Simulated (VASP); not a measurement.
Calculation: PW91 GGA, VASP's PBE PAW potentials (set 64) (plane waves; VASP).

VASP ran on this input.

File POSCAR:
```
Ge
1.0
  0.0000000000   2.8790656907   2.8790656907
  2.8790656907   0.0000000000   2.8790656907
  2.8790656907   2.8790656907   0.0000000000
Ge
2
Cart
  2.8790656907   2.8790656907   0.0000000000
  1.4395328454   1.4395328454   1.4395328454
```

File KPOINTS:
```
k-points along high-symmetry lines
15
Line-mode
Reciprocal
  0.000000   0.000000   0.000000 ! GAMMA
  0.500000   0.000000   0.500000 ! X

  0.500000   0.000000   0.500000 ! X
  0.625000   0.250000   0.625000 ! U

  0.375000   0.375000   0.750000 ! K
  0.000000   0.000000   0.000000 ! GAMMA

  0.000000   0.000000   0.000000 ! GAMMA
  0.500000   0.500000   0.500000 ! L

  0.500000   0.500000   0.500000 ! L
  0.500000   0.250000   0.750000 ! W

  0.500000   0.250000   0.750000 ! W
  0.500000   0.000000   0.500000 ! X
```

**INCAR**
```
SYSTEM = Ge
PREC = Accurate; ENCUT = 520; LREAL = .False.
LASPH = .True.; ICHARG = 11
EDIFF = 1E-7; NELM = 100; ALGO = Normal
LMAXMIX = 4
ISMEAR = 0; SIGMA = 0.05
GGA = 91
LWAVE = .False.; LCHARG = .False.; LORBIT = 11
```

POTCAR, in this order: Ge_d (PBE.64 set). Program: vasp_std. Read from the step before: CHGCAR.

Output

### OSZICAR
```
       N       E                     dE             d eps       ncg     rms          rms(c)
DAV:   1     0.161296505879E+03    0.16130E+03   -0.15409E+04  3320   0.415E+03
DAV:   2     0.131431321145E+02   -0.14815E+03   -0.14603E+03  3280   0.525E+02
DAV:   3    -0.663497213234E+01   -0.19778E+02   -0.19472E+02  3564   0.145E+02
DAV:   4    -0.732202572276E+01   -0.68705E+00   -0.67794E+00  3634   0.299E+01
DAV:   5    -0.733650627549E+01   -0.14481E-01   -0.14415E-01  3696   0.430E+00
DAV:   6    -0.733691800660E+01   -0.41173E-03   -0.41162E-03  3630   0.642E-01
DAV:   7    -0.733693663141E+01   -0.18625E-04   -0.18624E-04  4088   0.128E-01
DAV:   8    -0.733693720284E+01   -0.57142E-06   -0.57173E-06  3580   0.201E-02
DAV:   9    -0.733693723582E+01   -0.32986E-07   -0.32749E-07  2976   0.439E-03
   1 F= -.73369372E+01 E0= -.73347665E+01  d E =-.434146E-02
```

**OUTCAR**
```
 val. band max:        4.4389822883   @ k =   0.0000   0.0000   0.0000

 cond. band min:       4.4580098466   @ k =   0.5000   0.5000   0.5000



 k-point     1 :       0.0000    0.0000    0.0000
  band No.  band energies     occupation
      1     -20.3352      2.00000
      2     -20.3352      2.00000
      3     -20.3352      2.00000
      4     -20.3023      2.00000
      5     -20.3023      2.00000
      6     -20.1186      2.00000
      7     -20.1186      2.00000
      8     -20.1186      2.00000
      9     -20.1092      2.00000
     10     -20.1092      2.00000
     11      -7.9396      2.00000
     12       3.9782      2.00000
     13       4.4390      1.19960
     14       4.4390      1.19952
     15       4.4390      1.19952
     16       6.9673      0.00000
     17       6.9673      0.00000
     18       6.9673      0.00000

 k-point     2 :       0.0357    0.0000    0.0357
  band No.  band energies     occupation
      1     -20.3361      2.00000
      2     -20.3357      2.00000
      3     -20.3357      2.00000
      4     -20.3017      2.00000
      5     -20.3003      2.00000
      6     -20.1236      2.00000
      7     -20.1180      2.00000
      8     -20.1180      2.00000
      9     -20.1098      2.00000
     10     -20.1056      2.00000
     11      -7.9198      2.00000
     12       3.5121      2.00000
     13       4.3450      1.99640
     14       4.3450      1.99640
     15       4.8985      0.00000
     16       6.9008      0.00000
     17       7.0865      0.00000
     18       7.0865      0.00000

 k-point     3 :       0.0714    0.0000    0.0714
  band No.  band energies     occupation
      1     -20.3381      2.00000
      2     -20.3369      2.00000
      3     -20.3369      2.00000
      4     -20.2998      2.00000
      5     -20.2947      2.00000
      6     -20.1326      2.00000
      7     -20.1161      2.00000
      8     -20.1161      2.00000
      9     -20.1115      2.00000
     10     -20.1007      2.00000
...
```

The density is held fixed in this step, so its total energy and stress have no physical meaning.

The band edges printed at the top of the OUTCAR don't mark a real gap. The 28 electrons fill 14 bands, and bands 14 and 15 touch at Γ (4.4390 eV), so this run, without spin–orbit coupling, makes Ge a zero-gap semimetal. Real Ge is a semiconductor with an indirect gap.

The compound is Ge in the diamond structure. It was relaxed first, which changed the volume by +5 %.
